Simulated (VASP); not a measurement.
VASP runs on GeS (space group Pnma) share one base input (PBE GGA, plane waves, VASP's PBE PAW potentials (set 64)) and change the settings named in each case.

### KPOINTS
```
Automatic mesh
0
Gamma
2 4 3
0 0 0
```

### POSCAR
```
GeS
10.5241680
  1.0000000000   0.0000000000   0.0000000000
  0.0000000000   0.3342197692   0.0000000000
  0.0000000000   0.0000000000   0.4195562062
Ge S
4 4
Cartesian
  0.8722500000   0.0835549423   0.1539309765
  0.1277500000   0.2506648269   0.2656252297
  0.6277500000   0.2506648269   0.3637090796
  0.3722500000   0.0835549423   0.0558471266
  0.6548300000   0.0835549423   0.2159833394
  0.3451700000   0.2506648269   0.2035728668
  0.8451700000   0.2506648269   0.0062052363
  0.1548300000   0.0835549423   0.4133509700
```

INCAR:
```
SYSTEM=GeS
PREC=Accurate; ENCUT=300; LREAL=.False.
LASPH=.True.
EDIFF=1E-6; NELM=100; ALGO=Normal
LMAXMIX=4
ISMEAR=-1; SIGMA=0.01
GGA=PE
ISIF=2
LWAVE=.False.; LCHARG=.False.
```

POTCAR, in this order: Ge_d S (PBE.64 set). Program: vasp_std.

```csv
change,E(σ→0) (eV/atom),pressure (GPa)
base run,-4.5277,5.96
"GGA removed, POTCAR Ge_d S (LDA.64 set)",-5.1923,…
"GGA_COMPAT = .FALSE., LNONCOLLINEAR = .TRUE., LSORBIT = .TRUE., MAGMOM = 0.0 0.0 0.0 0.0 0.0 0.0 0.0 0.0 0.0 0.0 0.0 0.0 0.0 0.0 0.0 0.0 0.0 0.0 0.0 0.0 0.0 0.0 0.0 0.0, program vasp_ncl",-4.5318,…
KPOINTS 1×2×2 Γ-centred mesh,-4.3767,7.57
```

Question: Fill in the missing entries.

Answer: 
- GGA removed, POTCAR Ge_d S (LDA.64 set), pressure (GPa): 0.81
- GGA_COMPAT = .FALSE., LNONCOLLINEAR = .TRUE., LSORBIT = .TRUE., MAGMOM = 0.0 0.0 0.0 0.0 0.0 0.0 0.0 0.0 0.0 0.0 0.0 0.0 0.0 0.0 0.0 0.0 0.0 0.0 0.0 0.0 0.0 0.0 0.0 0.0, program vasp_ncl, pressure (GPa): 5.99

Energies of different potentials or functionals have different zeros.  At 300 eV the pressure can carry a Pulay error.

Left out are runs that ran out of time, are held back, or changed the cell or the kind of run, fixed moments of cells without a moment, rows past the twelfth, gaps on odd meshes, pressures of charged cells and columns that move by less than the noise.

The structure comes from a computed database's GeS entry. The cell was not relaxed at this level, its lattice was scaled by up to 2.5 %.
